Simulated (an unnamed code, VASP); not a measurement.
# HfCoN2 in two plane-wave programs

Aim: how closely do two programs agree when they are given the same cell, functional and k mesh? The cell is invented: As first built, before any earlier steps moved the atoms: it takes the HfTiN2 structure with some of its atoms replaced by other elements, volume scaled by an estimate. It may not be a known or stable phase. The cell is a member of a volume series, scaled by 0.94 from a relaxed one, so a pressure remains.

Main program and level: unnamed code; plane waves, with VASP 6.6.1 beside it; single point at LDA, DFT+U.

## (1) Set-up

It takes space group R-3m (No. 166, trigonal). The conventional cell has a = 3.148 Å, b = 3.148 Å, c = 14.365 Å, α = 90.00°, β = 90.00°, γ = 120.00°. Nearest to Hf lie 6 N at 2.17 Å. Nearest to Co lie 6 N at 2.18 Å. Nearest to N lie 3 Hf at 2.17 Å and 3 Co at 2.18 Å. As first built, before any earlier steps moved the atoms: sites of the HfTiN2 structure (space group 166) filled with other elements, volume scaled by an estimate. Farther neighbours and most contacts between anions are not listed.

Structure file:

```
Hf Co N
1.0
     1.57406    0.90878    4.78832
    -1.57406    0.90878    4.78832
     0.00000   -1.81757    4.78832
Hf Co N
1 1 2
Direct
  0.50000 0.50000 0.50000
  0.00000 0.00000 0.00000
  0.75062 0.75062 0.75062
  0.24938 0.24938 0.24938
```

## (2) the unnamed code: single point, LDA, DFT+U

The unnamed code runs on its default PAW (the set named soft_2) files.

With cell and atoms fixed, the geometry can't cause a difference; cores, projectors, grids and the points listed under the comparison can.

Contents of input.yaml:

```yaml
crystal:
  lattice:
    - [1.5740607518, 0.908784397, 4.7883197657]
    - [-1.5740607518, 0.908784397, 4.7883197657]
    - [0.0, -1.817568794, 4.7883197657]
  atoms:
    - { symbol: Hf, position: [0.5, 0.5, 0.5], spin: 0.055 }
    - { symbol: Co, position: [0.0, 0.0, 0.0], spin: 2.699 }
    - { symbol: "N", position: [0.750624535, 0.750624535, 0.750624535], spin: 0.099 }
    - { symbol: "N", position: [0.249375465, 0.249375465, 0.249375465], spin: 0.099 }
hamiltonian:
  xc: lda
  pseudopotentials: { kind: paw }
  hubbard:
    sites:
      - { species: Hf, l: d, u_eff: 7.0 }
      - { species: Co, l: d, u_eff: 6.2 }
magnetization:
  spin_polarized: true
kpoints:
  mp_grid: { grid: [7, 7, 7] }
scf:
  occupations: { method: fermi_dirac, width: 0.05 }
  n_extra_bands: 8
output:
  forces: true
  stress: true
  eigenvalues: true
```

Started as:

```console
> dft run input.yaml --threads 2 --pin off --max-ram 4608MiB --backend cpu --events-out ev --progress --plain --runs-dir out
```

Numbers of over 12 decimals in the logs are rounded to 6 here.

The program printed:

```text
basis.fft_grid_basis auto: the FFT boxes are laid along the combinations [[1, 0, -1], [0, 1, -1], [0, 0, 1]] of the cell's own vectors, 3.148, 3.148 and 5.122 Å long. The dense box has 24×24×36 points. Along the cell's own vectors, as sized, it would have 36×36×36, 2.25 times as many. Of the 12 symmetry operations that the crystal satisfies within crystal.symmetry.tolerance (time reversal apart; of a slab, those that [...]
Hf: projections on atomic orbitals take those of the free atom [Kr 4d10] 4f14 5s2 5p6 5d2 6s2, of charge +0.00 (hamiltonian.pseudopotentials.projection_atoms); the dataset's partial waves leave at most 4.9e-5 of an orbital's norm unspanned inside its sphere
Co: projections on atomic orbitals take those of the free atom [Ne] 3s2 3p6 3d7 4s2, of charge +0.00 (hamiltonian.pseudopotentials.projection_atoms); the dataset's partial waves leave at most 1.4e-6 of an orbital's norm unspanned inside its sphere
N: projections on atomic orbitals take those of the free atom [He] 2s2 2p3, of charge +0.00 (hamiltonian.pseudopotentials.projection_atoms); the dataset's partial waves leave at most 9.3e-9 of an orbital's norm unspanned inside its sphere
scf.n_extra_bands = 8 over 27 filled bands (N_el = 53.0): the run solves 35 bands
Engine: dft, aarch64-unknown-linux-gnu
Pseudopotentials: kind: paw
Pseudopotential: Hf, paw, valence charge 26, recommended cutoff 420 eV (normal), Hf.paw
Pseudopotential: Co, paw, valence charge 17, recommended cutoff 420 eV (normal), Co.paw
Pseudopotential: N, paw, valence charge 5, recommended cutoff 420 eV (normal), N.paw
Functional definition: SPW92
  exchange = slater_x
  correlation = pw_c
Crystal: 4 atoms, lattice volume = 41.098 Å³
Basis set: ecut = 420 eV, 803 PW (Γ), FFT grids on a1−a3, a2−a3, a3
Bands: 35, of which v1, the nominal top of the filled ones, is band 27 counted from 1 (26 counted from 0)
Symmetry: 12 space group operations
Space group: R-3m (ITA 166), of the structure as read, at distance tolerance 3.5e-5 Å
Magnetic group: BNS 166.97 (UNI 1327), of the structure as read, at distance tolerance 3.5e-5 Å
k-points: 44 of 343
Non-local potential: Hf, projectors of the file, l = 0: 3, l = 1: 2, l = 2: 2, l = 3: 3
Non-local potential: Co, projectors of the file, l = 0: 3, l = 1: 2, l = 2: 3, l = 3: 1
Non-local potential: N, projectors of the file, l = 0: 2, l = 1: 2, l = 2: 1
PAW form: soft (Blöchl's): semilocal exchange-correlation on the pseudo side does not see the compensation charge
PAW frozen core: Hf, regenerated for the run's functional, and the local potential with it (the file was generated under x = pbe(κ = 0.804, μ = 0.219515), c = pbe(β = 0.066725))
PAW frozen core: Co, regenerated for the run's functional, and the local potential with it (the file was generated under x = pbe(κ = 0.804, μ = 0.219515), c = pbe(β = 0.066725))
PAW frozen core: N, regenerated for the run's functional, and the local potential with it (the file was generated under x = pbe(κ = 0.804, μ = 0.219515), c = pbe(β = 0.066725))
PAW one-centre angular grid: Hf, 590 points (default); XC on 64 Gauss nodes
PAW one-centre angular grid: Co, 590 points (default); XC on 64 Gauss nodes
PAW one-centre angular grid: N, 110 points (default); XC on 64 Gauss nodes
Initial density: superposition of atomic densities (chi_scale 0.1, normalization cell, long waves kept (reshape's long-wave potential 0.04 eV rms))
Starting moments: Σ|m| = 2.952 μB on 4 of 4 sites
Initial wavefunctions: pseudopotential atomic-orbital guess
Functional: x = slater, c = lda
SCF iter   1: F=—  HF=-21280.563879 eV  |F-HF|=—  |Δ(HF+E_count)|=         —  Δρ=1.05e-1 (↑4.45e-2 ↓1.05e-1)  dr2=7.48e0  dr2_m=8.91e-1  M=3.000 μB ∫|m|=3.245 μB  β_m=0.30  ethr=3.10e-3  ⟨swp⟩=5.7  Hψ=10376  notcnv=0  defer=8
preconditioner: auto → Kerker (q_TF=auto, 2.846 Å⁻¹)  [metal: Δε(μ)=0.004 eV  Ē_g=18.043 eV  σ=0.050 eV  W_gap=0.02  n_scr=16 (ndim 8)  ℏωp=38.0 eV  f_vac=0.000  D(μ)=2.43/eV (n_scr^D=28)]
spin=Collinear: Kerker preconditioning applied to the charge; magnetization (m = ρ↑ − ρ↓) channel mixes plain (no charge-response kernel on spin).
SCF iter   2: F=—  HF=-21280.154202 eV  |F-HF|=—  |Δ(HF+E_count)|=   4.10e-1  Δρ=4.51e-2 (↑3.35e-2 ↓4.51e-2)  dr2=2.16e0  dr2_m=2.41e-1  M=3.000 μB ∫|m|=3.110 μB  β_m=0.30  ethr=3.10e-3  ⟨swp⟩=2.3  Hψ=4900  notcnv=0  defer=160
SCF iter   3: F=—  HF=-21280.067159 eV  |F-HF|=—  |Δ(HF+E_count)|=   8.70e-2  Δρ=2.57e-2 (↑2.19e-2 ↓2.57e-2)  dr2=7.77e-1  dr2_m=8.32e-2  M=3.000 μB ∫|m|=3.078 μB  β_m=0.30  ethr=3.10e-3  ⟨swp⟩=2.0  Hψ=4098  notcnv=0  defer=200
SCF iter   4: F=—  HF=-21280.089792 eV  |F-HF|=—  |Δ(HF+E_count)|=   2.26e-2  Δρ=1.84e-2 (↑1.12e-2 ↓1.84e-2)  dr2=1.67e-1  dr2_m=4.77e-2  M=2.919 μB ∫|m|=2.989 μB  β_m=0.30  ethr=1.47e-3  ⟨swp⟩=2.4  Hψ=4706  notcnv=0  defer=212
SCF iter   5: F=—  HF=-21280.210273 eV  |F-HF|=—  |Δ(HF+E_count)|=   1.20e-1  Δρ=1.11e-2 (↑9.30e-3 ↓1.11e-2)  dr2=2.34e-2  dr2_m=3.41e-2  M=2.892 μB ∫|m|=2.966 μB  β_m=0.30  ethr=3.14e-4  ⟨swp⟩=2.5  Hψ=5300  notcnv=0  defer=209
[...]
Mixer restart at iter 8: flushing history
spin-set hold released at iteration 8 (site moments contracting): the magnetisation degrees of freedom join the quasi-Newton model from the next iteration; the mixer history was flushed
SCF iter   9: F=—  HF=-21280.451207 eV  |F-HF|=—  |Δ(HF+E_count)|=   3.35e-2  Δρ=1.16e-2 (↑8.59e-3 ↓1.16e-2)  dr2=8.78e-3  dr2_m=3.72e-2  M=2.654 μB ∫|m|=2.743 μB  β_m=0.65  ethr=4.41e-5  ⟨swp⟩=1.9  Hψ=3543  notcnv=0  defer=203
[...]
SCF iter  61: F=—  HF=-21281.406112 eV  |F-HF|=—  |Δ(HF+E_count)|=   1.56e-3  Δρ=7.63e-4 (↑6.52e-4 ↓7.63e-4)  dr2=5.61e-4  dr2_m=1.34e-5  M=3.000 μB ∫|m|=3.014 μB  β_m=0.74  ethr=1.50e-6  ⟨swp⟩=2.8  Hψ=5583  notcnv=0  defer=214
SCF iter  62: F=—  HF=-21281.405648 eV  |F-HF|=—  |Δ(HF+E_count)|=   4.64e-4  Δρ=1.96e-4 (↑1.96e-4 ↓1.77e-4)  dr2=6.01e-5  dr2_m=3.05e-6  M=3.000 μB ∫|m|=3.014 μB  β_m=0.87  ethr=1.06e-6  ⟨swp⟩=2.0  Hψ=5343  notcnv=0  defer=214
SCF iter  63: F=—  HF=-21281.405709 eV  |F-HF|=—  |Δ(HF+E_count)|=   6.09e-5  Δρ=1.17e-4 (↑6.69e-5 ↓1.17e-4)  dr2=1.01e-5  dr2_m=5.26e-7  M=3.000 μB ∫|m|=3.014 μB  β_m=0.93  ethr=1.13e-7  ⟨swp⟩=2.0  Hψ=4828  notcnv=0  defer=214
SCF iter  64: F=—  HF=-21281.405711 eV  |F-HF|=—  |Δ(HF+E_count)|=   2.00e-6  Δρ=3.32e-5 (↑2.65e-5 ↓3.32e-5)  dr2=6.62e-7  dr2_m=8.28e-8  M=3.000 μB ∫|m|=3.014 μB  β_m=0.94  ethr=1.91e-8  ⟨swp⟩=2.0  Hψ=5347  notcnv=0  defer=214
SCF iter  65: F=—  HF=-21281.405711 eV  |F-HF|=—  |Δ(HF+E_count)|=   3.71e-8  Δρ=1.04e-5 (↑5.34e-6 ↓1.04e-5)  dr2=4.55e-8  dr2_m=8.15e-9  M=3.000 μB ∫|m|=3.014 μB  β_m=0.93  ethr=1.25e-9  ⟨swp⟩=2.0  Hψ=5396  notcnv=0  defer=214
SCF iter  66: F=-21281.405711 eV  HF=-21281.405711 eV  |F-HF|=2.47e-8  |Δ(HF+E_count)|=   1.01e-7  Δρ=3.73e-6 (↑3.38e-6 ↓3.73e-6)  dr2=3.27e-8  dr2_m=1.10e-10  M=3.000 μB ∫|m|=3.014 μB  ethr=8.58e-11  ⟨swp⟩=8.3  Hψ=13226  notcnv=0
SCF 1 converged in 66 iterations: F = -21281.405711 eV  dr2 = 3.27e-8
  greatest PAW one-centre occupation: 1.004 electrons in one spin orbital (limit 2), on the Co atom at site 1 (counted from 0), in its partial waves of l = 1
Symmetry: 4 space group operations
k-points: 100 of 343
Initial density: read from a saved state, or passed on in memory by an earlier SCF of this step, an earlier step, the calling program or the single point that the run made first
Starting moments: Σ|m| = 2.952 μB on 4 of 4 sites; this step starts from the density that it was given
Initial wavefunctions: those read from a saved state, or passed on in memory by an earlier step or the calling program
iter 1 solved again at ethr=6.18e-11 eV; its pass at ethr=1.89e-6 eV (dr2=3.28e-8 eV) is discarded
SCF iter   1: F=—  HF=-21281.405711 eV  |F-HF|=—  |Δ(HF+E_count)|=         —  Δρ=3.73e-6 (↑3.38e-6 ↓3.73e-6)  dr2=3.27e-8  dr2_m=1.10e-10  M=3.000 μB ∫|m|=3.014 μB  ethr=6.18e-11  ⟨swp⟩=1.0  Hψ=30810  notcnv=0
preconditioner: auto → none  [insulator: Δε(μ)=1.461 eV  Ē_g=17.781 eV  σ=0.050 eV  W_gap=1.00  n_scr=16 (ndim 8)  ℏωp=38.0 eV  f_vac=0.000  D(μ)=0.00/eV (n_scr^D=0)  ε∞_Penn≈5.6]
SCF iter   2: F=—  HF=-21281.405710 eV  |F-HF|=—  |Δ(HF+E_count)|=   9.58e-7  Δρ=4.09e-5 (↑2.72e-5 ↓4.09e-5)  dr2=1.62e-6  dr2_m=6.40e-8  M=3.000 μB ∫|m|=3.014 μB  ethr=1.89e-6  ⟨swp⟩=1.0  Hψ=21297  notcnv=0
SCF iter   3: F=-21281.405711 eV  HF=-21281.405711 eV  |F-HF|=2.22e-8  |Δ(HF+E_count)|=   9.51e-7  Δρ=3.06e-6 (↑2.78e-6 ↓3.06e-6)  dr2=2.45e-8  dr2_m=3.56e-10  M=3.000 μB ∫|m|=3.014 μB  ethr=1.89e-10  ⟨swp⟩=1.9  Hψ=16635  notcnv=0
an SCF along what the orbitals of the run's state read of its open shells (or to have them read: on a GPU, or by another smearing), with 8 of the crystal's symmetry operations given up (100 k-points in place of 44), reached no lower state that the run goes on to. This is no proof of a minimum
SCF converged after 66 iterations
Magnetization: 3.0000 μB (28.0000 up, 25.0000 down)
Absolute magnetization: 3.0132 μB (∫|ρ↑−ρ↓|, with the PAW one-centre terms)
Spin contamination: 0.0085 ħ² per cell (⟨S²⟩ above its minimum at these occupations)
Per-site moments (μB) at R_I (Å): [(0.028294, 0.895720), (2.524752, 0.899791), (0.137772, 0.895720), (0.137772, 0.895720)]
Free energy (F): -21281.405711 eV
Harris-Foulkes:  -21281.405711 eV  (|F-HF|=2.47e-8)
Internal energy: -21281.405711 eV  (E = F + TS)
E sigma→0 (E₀):  -21281.405711 eV
Entropy (-TS):   -0.000000 eV (-0.000 meV/atom)
Fermi energy:    19.936103 eV
--- Per-component energies (eV) ---
  E_band       = -144.786837
  E_kinetic    = 1133.888776
  E_local      = -8153.869906  (includes V_loc(G=0)·N_el)
  E_nonlocal   = -667.572341
  E_hartree    = 3649.852555
  E_xc         = -573.456717
  E_vxc        = -622.285577  (∫ρ·V_xc dr)
  E_hubbard    = 7.646645  (on-site DFT+U / exact-exchange correction)
  E_vhub       = -15.954420  (the Hubbard potential's part of the band-sum identity)
  E_paw        = -8377.887275  (= ΣΔE_a)
  E_vpaw       = 881.304316  (= ΣTr[D̂ρ^β])
  E_aug_tail   = 0.000197  (compensation charges beyond the density's cutoff)
  E_ewald      = -8303.043227
  E_core_change = 3.035581  (= ΣΔE_core)
  E_smearing   = -0.000000  (= −TS)
  E_closure    = 0.000000  (closes the sum)
  Σ components = -21281.405711   (vs F -21281.405711, Δ=0.00e0)
--- Forces (eV/Å), atoms counted from 1 ---
  atom   1  Hf     0.00000000    -0.00000000     0.00000000
  atom   2  Co     0.00000000     0.00000000     0.00000000
  atom   3  N      0.00000000     0.00000000     0.38659885
  atom   4  N      0.00000000    -0.00000000    -0.38659885
  max |Σ_I F_I| component: 3.69e-30 eV/Å
--- Stress (GPa, compression-positive) ---
       12.718484       0.000000       0.000000
        0.000000      12.718484      -0.000000
        0.000000       0.000000      12.576762
  P = ⅓ Tr σ = 12.6712 GPa (126.712 kbar)
--- Band table (eV; the first three rows and the last of 88) ---
  k-point 0 ↑: bands = [... 23 lower, 16.4692, 16.4692, 18.2244, 18.2244, 18.5365, 23.2344, 23.3311, 23.3311, ... 4 higher]
  k-point 1 ↑: bands = [... 23 lower, 15.5790, 16.4414, 17.3486, 18.1605, 19.0457, 22.8943, 23.8092, 24.0201, ... 4 higher]
  k-point 2 ↑: bands = [... 23 lower, 15.3733, 16.0372, 16.2329, 18.3989, 18.4539, 22.3312, 24.5486, 24.8782, ... 4 higher]
  k-point 43 ↓: bands = [... 23 lower, 16.9955, 17.1585, 20.9051, 22.0469, 22.1572, 23.0926, 23.8541, 23.9084, ... 4 higher]
Occupation matrices written to <dir>
```

It took 51 s on 2 threads of Arm Neoverse V1, shared host; peak memory 1.1 GiB; 100 s of CPU time.

In the SCF lines HF is the Harris–Foulkes energy and dr2 the Hartree energy of the density residual, in eV; the loop may stop once dr2 is under the threshold and the program's other checks hold. Hψ counts applications of the Hamiltonian.

The run ends at a pressure of 12.67 GPa, with forces up to 0.39 eV/Å.

[end of part 1 of 3]

[Lines on the potential files, build, host, timing and source positions are cut from VASP's logs without a mark.]

[Logs are printed without paths, hosts, clocks, repeated set-up lines and the standing remarks that a program may print on its own settings, such as how far it seeks lower states.]

[Hosts, paths, dates, database ids (printed as entryN), source tags and the programs' standing remarks are cut or masked in the printed files.]
